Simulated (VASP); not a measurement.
Level of theory: PBEsol GGA, VASP's PBE PAW potentials (set 64) (plane waves; VASP).

Input for VASP

File KPOINTS:
```
Automatic mesh
0
Gamma
11 11 11
0 0 0
```

### INCAR
```
! general
SYSTEM  = YN
PREC    = Normal
ENCUT   = 450
LREAL   = F
LASPH   = T

! electronic loop
EDIFF   = 1E-5
NELM    = 100
NELMIN  = 4
ALGO    = Fast
LMAXMIX = 4

! smearing
ISMEAR  = 0
SIGMA   = 0.05

! functional
GGA     = PS

! ions
IBRION  = 2
NSW     = 20
ISIF    = 2
EDIFFG  = -0.03

! output
LWAVE   = F
LCHARG  = F
```

POSCAR:
```
YN
1
   -0.0000000000     2.4277356827     2.4277356827
    2.4277356827    -0.0000000000     2.4277356827
    2.4277356827     2.4277356827    -0.0000000000
Y N
1 1
Direct
  0.0000000000   0.0000000000   0.0000000000
  0.5000000000   0.5000000000   0.5000000000
```

POTCAR, in this order: Y_sv N (PBE.64 set). Program: vasp_std.

Output of the run:

**OUTCAR**
```
 ion  position               nearest neighbor table
   1  0.000  0.000  0.000-   2 2.43   2 2.43   2 2.43   2 2.43   2 2.43   2 2.43
   2  0.500  0.500  0.500-   1 2.43   1 2.43   1 2.43   1 2.43   1 2.43   1 2.43
  LATTYP: Found a face centered cubic cell.
 ALAT       =     4.8554713654
 Subroutine PRICEL returns:
 Original cell was already a primitive cell.
 Subroutine GETGRP returns: Found 48 space group operations
The static configuration has the point symmetry O_h .
The dynamic configuration has the point symmetry O_h .
 Subroutine INISYM returns: Found 48 space group operations
 Subroutine IBZKPT returns following result:
 Found     56 irreducible k-points:

 Following reciprocal coordinates:
            Coordinates               Weight
  0.000000  0.000000  0.000000      1.000000
  0.090909  0.000000  0.000000      8.000000
  0.181818  0.000000  0.000000      8.000000
  0.272727  0.000000  0.000000      8.000000
  0.363636  0.000000  0.000000      8.000000
  0.454545  0.000000  0.000000      8.000000
  0.090909  0.090909  0.000000      6.000000
  0.181818  0.090909  0.000000     24.000000
  0.272727  0.090909  0.000000     24.000000
...
```

### OSZICAR
```
       N       E                     dE             d eps       ncg     rms          rms(c)
DAV:   1     0.474994975924E+02    0.47499E+02   -0.79963E+03  1344   0.120E+03
DAV:   2    -0.194042877687E+02   -0.66904E+02   -0.61489E+02  1744   0.234E+02
DAV:   3    -0.224049237524E+02   -0.30006E+01   -0.29740E+01  1748   0.436E+01
DAV:   4    -0.225054082233E+02   -0.10048E+00   -0.10044E+00  1716   0.772E+00
DAV:   5    -0.225080277693E+02   -0.26195E-02   -0.26194E-02  1728   0.102E+00    0.337E+01
RMM:   6    -0.192183893226E+02    0.32896E+01   -0.11670E+01  1370   0.179E+01    0.324E+01
RMM:   7    -0.191230480490E+02    0.95341E-01   -0.12069E+00  1462   0.867E+00    0.234E+01
RMM:   8    -0.191307197710E+02   -0.76717E-02   -0.60949E-01  1531   0.472E+00    0.567E+00
RMM:   9    -0.191311714236E+02   -0.45165E-03   -0.14179E-01  1567   0.221E+00    0.165E+00
RMM:  10    -0.191357343132E+02   -0.45629E-02   -0.43629E-02  1816   0.851E-01    0.185E+00
RMM:  11    -0.191382617200E+02   -0.25274E-02   -0.12418E-02  1849   0.431E-01    0.859E-01
RMM:  12    -0.191391941093E+02   -0.93239E-03   -0.36230E-03  1794   0.231E-01    0.109E+00
RMM:  13    -0.191389285634E+02    0.26555E-03   -0.12239E-03  1750   0.149E-01    0.988E-01
RMM:  14    -0.191383965651E+02    0.53200E-03   -0.38001E-04  1675   0.935E-02    0.948E-01
RMM:  15    -0.191377640168E+02    0.63255E-03   -0.15341E-04  1632   0.946E-02    0.858E-01
RMM:  16    -0.191370967535E+02    0.66726E-03   -0.15547E-04  1502   0.843E-02    0.805E-01
RMM:  17    -0.191350821264E+02    0.20146E-02   -0.19608E-03  2002   0.339E-01    0.464E-01
RMM:  18    -0.191344262315E+02    0.65589E-03   -0.11591E-03  1849   0.226E-01    0.221E-01
RMM:  19    -0.191343204569E+02    0.10577E-03   -0.39604E-04  1659   0.121E-01    0.918E-02
RMM:  20    -0.191343227927E+02   -0.23358E-05   -0.46674E-05  1130   0.417E-02
   1 F= -.19134323E+02 E0= -.19134294E+02  d E =-.191343E+02
```

File OUTCAR:
```
------------------------ aborting loop because EDIFF is reached ----------------------------------------
  FORCE on cell =-STRESS in cart. coord.  units (eV):
  Direction    XX          YY          ZZ          XY          YZ          ZX
  --------------------------------------------------------------------------------------
  Total       -0.0660151     -0.0660151     -0.0660151      0.0000000     -0.0000000      0.0000000
  in kB       -3.6958949     -3.6958949     -3.6958949      0.0000000     -0.0000000      0.0000000
  external PRESSURE =      -3.6958949 kB  Pullay stress =       0.0000000 kB
  volume of cell :       28.62
      direct lattice vectors                 reciprocal lattice vectors
     0.000000000  2.427735683  2.427735683    -0.205953228  0.205953228  0.205953228
     2.427735683  0.000000000  2.427735683     0.205953228 -0.205953228  0.205953228
     2.427735683  2.427735683  0.000000000     0.205953228  0.205953228 -0.205953228
 POSITION                                       TOTAL-FORCE (eV/Angst)
 -----------------------------------------------------------------------------------
      0.00000      0.00000      0.00000         0.000000      0.000000     -0.000000
      2.42774      2.42774      2.42774        -0.000000      0.000000      0.000000
 -----------------------------------------------------------------------------------
    total drift:                               -0.000000      0.000000      0.000000
  FREE ENERGIE OF THE ION-ELECTRON SYSTEM (eV)
  ---------------------------------------------------
  free  energy   TOTEN  =       -19.1343227927 eV

  energy  without entropy=      -19.1342653787  energy(sigma->0) =      -19.13429409

 reached required accuracy - stopping structural energy minimisation
```
(Selected blocks of OUTCAR.)

At this cut-off the stress carries a Pulay error, which pulls relaxed volumes low.

The compound is YN in the rock salt structure. It was relaxed first.
